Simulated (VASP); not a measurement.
# Na in VASP: a series of runs, part 2 of 2

VASP 6.6.1.

### 3 Single point, PBE+D3(BJ)

This run uses another cell than the first one, of 36.23 Å³/atom.

The input, INCAR:

```
  ALGO = Normal
  EDIFF = 1E-7
  ENCUT = 520
  GGA = PE
  ISIF = 2
  ISMEAR = -1
  IVDW = 12
  LASPH = T
  LCHARG = F
  LREAL = Auto
  LWAVE = F
  NBANDS = 198
  NELM = 100
  PREC = Accurate
  SIGMA = 0.05
```

The input, KPOINTS:

```
k-points
0
Gamma
  1 1 1
```

The input, POSCAR:

```
Na
1.0
   12.0258970000      0.0000000000      0.0000000000
    0.0000000000     12.0258970000      0.0000000000
    0.0000000000      0.0000000000     12.0258970000
Na
48
Direct
    0.4974265121      1.0023867658     -0.0143190982
    0.9155741148      0.4061152361      0.1097049143
    0.7521684245      0.4000200567      0.5635172162
    0.0972068861      0.7332758629      0.5766472139
    0.0539502376      0.9720522303      0.3709494602
    0.3843621810     -0.0586401164      0.5559169516
    0.2551493664      0.3010087314      0.6966881556
    0.2627163695      0.6016848473      0.9877350521
    0.9165553306      0.5200027906      0.4106138611
    0.3168661764      0.3200426546     -0.0226428016
    0.6639504729      0.1251050130      0.5045361689
    0.7653982069      0.8502567418      0.9980877102
    0.1818575363      0.4594002427      0.4642481139
    0.0968493244      0.5227718149      0.7342737095
    0.4974265121      0.4382126340      0.7663378457
    0.4800057742      0.6223153250      0.6229140329
    0.3455542651      0.8220842071      0.7950425652
    0.7591533505      0.3569796083      0.8248615467
    0.5067896391      0.1620502820      0.7389552729
    0.8106671793      0.7831515603      0.2342444809
    0.1102370992     -0.0007650157      0.6365346385
    0.5258069315      0.7814053288      0.1430995127
    0.5172420818      0.6634182880      0.8993258465
    0.9264672731      0.2016647906      0.3422863176
    0.9819392267      0.2859994560      0.6065244031
   -0.0123317205      0.6114554282     -0.0228756325
    0.8653408557      0.8597778611      0.5343551504
    0.1869049768      0.8540236125      0.0944960696
    0.8638357704      0.0697993671      0.7964312350
    0.1415611659      0.3163672531      0.2309599026
    0.6709936065      0.3264953957      0.2712812192
    0.2176802279      0.1905970091      0.4726383404
    0.0729758454      0.6763154549      0.2363316433
    0.6188644390      0.8358295435      0.4552758102
    0.7628370674      0.6396612244      0.7312552236
    0.4319428314      0.4703100318      0.1795458584
    1.0403049353      0.2738506741     -0.1196002261
    0.2098138708      0.0733916148      0.9133788523
    0.6753758160      0.0251457334      0.2099053401
    0.3138809521      0.7459318835      0.3719888837
    0.6484090126      0.8710452118      0.7680757618
    0.4055497898      0.1293708070      0.2581262753
   -0.0563949616      0.0793537480      0.0481959890
    0.4499622772      0.3444649493      0.4857018150
    1.0476224767      0.8451926705      0.8294100640
    0.7152397863      0.5322679880      1.0405377661
    0.6250261415      0.5971862224      0.3473753351
    0.6111810204      0.2477653018      0.0077748878
```

Potentials or basis: VASP PAW PBE potentials, release 64 (Na_pv).

Launch:

```console
$ cat potpaw_PBE.64/Na_pv/POTCAR > POTCAR
$ mpirun -np 1 vasp_gam > vasp.out
```

Run time: 6.3 min. Hardware: 1 thread of Intel Xeon Platinum 8559C (Emerald Rapids), shared host; peak memory 1.2 GiB.

Results (log left out):

```
Free energy                : -69.2429 eV
Pressure                   : 0.0 GPa
Largest force              : 0.678 eV/Å
Dispersion energy per atom : -0.157 eV
```

Forces on the atoms (eV/Å):
```
Na  -0.135 -0.060 -0.071
Na   0.136 -0.395  0.199
Na  -0.501 -0.022 -0.084
Na   0.183 -0.067 -0.257
Na   0.204 -0.252 -0.330
Na   0.041  0.177 -0.085
Na   0.085 -0.022  0.237
Na  -0.084 -0.020 -0.030
Na   0.070  0.159 -0.132
Na   0.043 -0.045  0.046
Na   0.039 -0.068 -0.024
Na   0.148 -0.066 -0.242
Na   0.108  0.258 -0.081
Na  -0.056  0.034  0.130
Na   0.036 -0.406  0.313
Na  -0.115  0.398 -0.536
Na  -0.293  0.086  0.036
Na   0.234 -0.060  0.021
Na   0.052 -0.131  0.017
Na   0.263 -0.102  0.275
Na   0.026  0.284  0.044
Na  -0.214 -0.039  0.201
Na   0.204 -0.025  0.249
Na  -0.204  0.067  0.050
Na   0.050 -0.162 -0.032
Na  -0.074  0.215 -0.152
Na  -0.068  0.026  0.094
Na   0.125  0.277 -0.054
Na  -0.230  0.004 -0.261
Na   0.212  0.014 -0.277
Na  -0.012 -0.092  0.081
Na  -0.018 -0.230 -0.259
Na  -0.031 -0.204  0.221
Na  -0.189  0.103 -0.018
Na   0.259 -0.080 -0.047
Na  -0.014 -0.017  0.108
Na  -0.025  0.304  0.123
Na   0.125 -0.117 -0.017
Na   0.046  0.144  0.174
Na   0.075 -0.036 -0.071
Na  -0.205  0.292 -0.336
Na   0.031 -0.008 -0.051
Na   0.067 -0.054  0.395
Na   0.229  0.052 -0.146
Na  -0.182 -0.221  0.292
Na  -0.385  0.235  0.045
Na  -0.030 -0.142  0.116
Na  -0.025  0.009  0.128
```

Stress tensor (GPa, compression positive):
```
-0.22 -0.03  0.00
-0.03  0.04 -0.25
 0.00 -0.25  0.11
```

Levels at points of the mesh, in eV from the Fermi level:
```tsv
k point	band 166	band 167	band 168	band 169	band 170	band 171	band 172	band 173
(0.00, 0.00, 0.00)	-0.08	-0.07	-0.03	-0.01	0.06	0.15	0.85	0.89
```

Caveat: the k points lie up to 0.52 Å⁻¹ apart.

### 4 Single point, PBE+D3(BJ)

This run uses another cell than the first one, of 37.98 Å³/atom.

The input, INCAR:

```
PREC = Accurate ; ENCUT = 520
EDIFF = 1E-6 ; ISMEAR = -1
SIGMA = 0.05 ; LREAL = Auto
LASPH = T ; NELM = 100
ALGO = Normal ; ISIF = 2
LWAVE = F ; LCHARG = T
GGA = PE ; IVDW = 12
LELF = T ; LVHAR = T
NBANDS = 198
```

The input, KPOINTS:

```
regular mesh
0
Gamma
  1 1 1
```

The input, POSCAR:

```
Na
1.0
   12.2163380000      0.0000000000      0.0000000000
    0.0000000000     12.2163380000      0.0000000000
    0.0000000000      0.0000000000     12.2163380000
Na
48
Direct
    0.4567653580      0.9191707040      0.0279871104
    0.9268735033      0.3974267903      0.1936832462
    0.6845177335      0.4431524406      0.5089741296
    0.1275586841      0.7450268648      0.5183140807
    0.2908891355      0.9474606875      0.2741001436
    0.4223442410      0.0077027993      0.5754752365
    0.2456873737      0.3318588598      0.7555128223
    0.2439110640      0.4601133335      1.0055059053
    0.9515126382      0.5259841370      0.4636004669
    0.2892110549      0.1620534730      0.0509563504
    0.6600259423      0.1361701027      0.5752460353
    0.7059644224      0.8004526397      0.9510624215
    0.2506725010      0.5120028604      0.4738326657
    0.1821003970      0.5878357328      0.7567979864
    0.4917267351      0.3364183277      0.8587761734
    0.4989875035      0.6033395605      0.7205023306
    0.3080219293      0.8210316381      0.7643370706
    0.7435288709      0.3666237787      0.7755270033
    0.4477282799      0.0789270893      0.8159973963
    0.9084964741      0.8543067489      0.2788233266
    0.1399355519      0.0054517156      0.6003599442
    0.6217002182      0.7896392520      0.2217112853
    0.4047121159      0.6609263758      0.9798026217
    0.8700725209      0.1306365295      0.3879804242
    0.9905095946      0.2890882685      0.6009411331
   -0.0629976021      0.6346664606      0.0340609436
    0.8651774370      0.9143492919      0.5963243650
    0.1514529149      0.8161611115      0.0579224314
    0.7993557480      0.0639225928      0.8387046920
    0.1971458223      0.3496547001      0.2679526385
    0.6476327030      0.3055170870      0.2817620141
    0.1902370416      0.1588119124      0.4326501117
    0.1596141168      0.6604188587      0.2633194989
    0.6346664606      0.6896502045      0.4912355896
    0.7849078832      0.6440964551      0.7569698874
    0.4615212840      0.5696797191      0.2667247746
    1.0107857199      0.3889872726     -0.0855739257
    0.0540014528      0.1338699044      0.8545850647
    0.6048784832      0.0157412148      0.2894729992
    0.3843786902      0.7934701872      0.4912274038
    0.6161830165      0.8516954917      0.6876856223
    0.4092142834      0.2092198169      0.3083411739
    0.0194984782      0.1032387938      0.1498075774
    0.4292448359      0.3029795017      0.5744029021
    1.0114978810      0.8287344374      0.8240358117
    0.6910581551      0.4905889146      1.0175389712
    0.7508960541      0.5723482765      0.2530381854
    0.6308928257      0.1574858194      0.0368195444
```

Launch:

```console
$ cat potpaw_PBE.64/Na_pv/POTCAR > POTCAR
$ mpirun -np 1 vasp_gam > vasp.out
```

Run time: 7 min. Hardware: 1 thread of Intel Xeon Platinum 8559C (Emerald Rapids), shared host; peak memory 1.4 GiB.

Results (log left out):

- Free energy: -68.2463 eV
- Pressure: -0.3 GPa
- Largest force: 0.563 eV/Å
- Dispersion energy per atom: -0.149 eV

Forces in eV/Å, atoms in the order of the input:
```
Na  -0.033  0.054  0.112
Na   0.139 -0.304  0.059
Na  -0.013 -0.249  0.106
Na  -0.303  0.193  0.097
Na  -0.100 -0.089  0.007
Na  -0.068  0.414 -0.293
Na  -0.192 -0.273 -0.078
Na   0.023 -0.021  0.275
Na  -0.010  0.141 -0.017
Na  -0.064  0.023 -0.083
Na   0.113  0.113  0.053
Na  -0.006  0.130  0.171
Na   0.188 -0.172  0.237
Na  -0.200  0.037  0.008
Na   0.009  0.170  0.176
Na  -0.109 -0.259  0.007
Na  -0.068  0.178  0.144
Na   0.143 -0.213 -0.075
Na   0.009  0.063  0.029
Na   0.030 -0.100  0.024
Na  -0.116 -0.135  0.373
Na  -0.073 -0.144 -0.130
Na   0.180 -0.033  0.082
Na   0.053  0.100 -0.048
Na  -0.005 -0.044  0.123
Na   0.111  0.093 -0.004
Na   0.021 -0.043 -0.158
Na   0.113  0.219 -0.160
Na  -0.150 -0.006 -0.036
Na  -0.235  0.213 -0.264
Na   0.162  0.046 -0.088
Na  -0.194  0.129 -0.095
Na  -0.022 -0.133 -0.118
Na   0.211  0.166 -0.256
Na   0.273 -0.201 -0.161
Na  -0.155 -0.174  0.011
Na  -0.261 -0.009 -0.078
Na   0.265 -0.165 -0.014
Na   0.086  0.223  0.240
Na   0.002 -0.461 -0.324
Na  -0.065  0.280  0.283
Na   0.219 -0.025 -0.095
Na   0.039 -0.002 -0.076
Na   0.129  0.090 -0.131
Na  -0.036  0.017 -0.062
Na  -0.230 -0.039 -0.110
Na   0.094  0.148  0.249
Na   0.092  0.055  0.090
```

Stress tensor (GPa, compression positive):
```
-0.47 -0.04 -0.07
-0.04 -0.05 -0.02
-0.07 -0.02 -0.30
```

Levels at points of the mesh, in eV from the Fermi level:
| k point | band 165 | band 166 | band 167 | band 168 | band 169 | band 170 | band 171 | band 172 |
| --- | --- | --- | --- | --- | --- | --- | --- | --- |
| (0.00, 0.00, 0.00) | -0.09 | -0.08 | -0.04 | -0.03 | 0.00 | 0.04 | 0.06 | 0.79 |

Caveat: the k points lie up to 0.51 Å⁻¹ apart.

### 5 The runs side by side

| cell | pressure (GPa) | largest force (eV/Å) |
| --- | --- | --- |
| a = 11.936 Å, 48 atoms, atomic positions A | 0.1 | 0.59 |
| a = 12.026 Å, 48 atoms, atomic positions B | 0.0 | 0.68 |
| a = 12.216 Å, 48 atoms, atomic positions C | -0.3 | 0.56 |

Alike in all rows: task single point; level PBE+D3(BJ); potentials or basis VASP PAW PBE potentials, release 64 (Na_pv); no spin polarisation; k mesh 1 × 1 × 1; cutoff (eV) 520; smearing fermi-dirac 0.05 eV.

Caveats: all runs use coarse meshes.

Absolute energies hang on the potentials; compare differences alone.
